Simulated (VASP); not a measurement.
Consider the following.

```
CELL_PARAMETERS angstrom
      0.00000     2.25221     2.34605
      2.34605     0.00000     2.34605
      2.34605     2.25221     0.00000
ATOMIC_POSITIONS crystal
  Na 0.00000 0.00000 0.00000
  F  0.50000 0.50000 0.50000
```

Computed with PBE GGA, VASP's PBE PAW potentials (set 64) (plane waves; VASP 6.6.1). Numerical set-up: 600 eV cut-off, 10×10×10 Γ-centred mesh, Gaussian smearing of 0.050 eV, potentials Na_pv F.

**Question.** What does the run give for the energy per atom (σ→0), pressure, band gap (on the k-mesh) with the smallest direct gap where there is one?

**Answer.** 
```json
{
  "band gap (on the k-mesh)": "6.32 eV",
  "smallest direct gap (on the k-mesh)": "6.32 eV",
  "energy per atom (σ→0)": "-4.277 eV/atom",
  "pressure": "2.33 GPa"
}
```

The absolute energy has meaning only against runs of the same code, potentials and settings.

The compound is NaF in the rock salt structure. This cell was strained or had an atom moved on purpose.
